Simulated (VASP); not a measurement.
Data:

```yaml
crystal:
  lattice:
    - [3.24802, 0.00000, 0.00000]
    - [0.00000, 3.24802, 0.00000]
    - [0.00000, 0.00000, 3.24802]
  atoms:
    - { symbol: In, position: [0.50000, 0.50000, 0.50000] }
    - { symbol: Pd, position: [0.00000, 0.00000, 0.00000] }
```

Calculation: PBEsol GGA, VASP's PBE PAW potentials (set 64) (plane waves; VASP). Run with 480 eV cut-off, 10×10×10 Γ-centred mesh, first-order Methfessel-Paxton smearing of 0.10 eV, potentials In_d Pd.

Each row applies one change to this cell, which was relaxed at other settings and keeps the small stress of the first row; at a fixed cut-off the stress holds a Pulay part, so it need not integrate to ΔE exactly. Stress is in GPa, positive when the cell is compressed.

```csv
change,ΔE (meV/atom),σxx,σyy,σzz,"largest shear component, with its sign (GPa)",largest force (eV/Å)
none,0.0,0.27,0.27,0.27,0.00,0.000
isotropic strain of -0.5 %,2.2,2.43,2.43,2.43,0.00,0.000
uniaxial strain of -2.0 % along y,3.4,3.22,3.18,3.22,0.00,0.000
uniaxial strain of -4.0 % along x,…,…,…,…,…,…
atom 1 (In) moved by 0.075 Å along z,6.0,0.66,0.66,0.37,0.00,0.322
biaxial strain of +2.0 % in the xy plane,9.4,-4.57,-4.57,-4.58,0.00,0.000
atom 1 (In) moved by 0.100 Å along y,…,…,…,…,…,…
```

Complete the blanks.

- atom 1 (In) moved by 0.100 Å along y, ΔE (meV/atom): 10.7
- atom 1 (In) moved by 0.100 Å along y, σxx: 0.96
- atom 1 (In) moved by 0.100 Å along y, σyy: 0.46
- atom 1 (In) moved by 0.100 Å along y, σzz: 0.96
- atom 1 (In) moved by 0.100 Å along y, largest shear component, with its sign (GPa): 0.00
- atom 1 (In) moved by 0.100 Å along y, largest force (eV/Å): 0.430
- uniaxial strain of -4.0 % along x, ΔE (meV/atom): 14.3
- uniaxial strain of -4.0 % along x, σxx: 7.22
- uniaxial strain of -4.0 % along x, σyy: 6.22
- uniaxial strain of -4.0 % along x, σzz: 6.22
- uniaxial strain of -4.0 % along x, largest shear component, with its sign (GPa): 0.00
- uniaxial strain of -4.0 % along x, largest force (eV/Å): 0.000

Failed runs are left out, and for metals the shear rows, which the mesh's noise covers.

The compound is PdIn in the CsCl type structure. The electron count is odd and the run is not spin-polarised, which forces a metal.
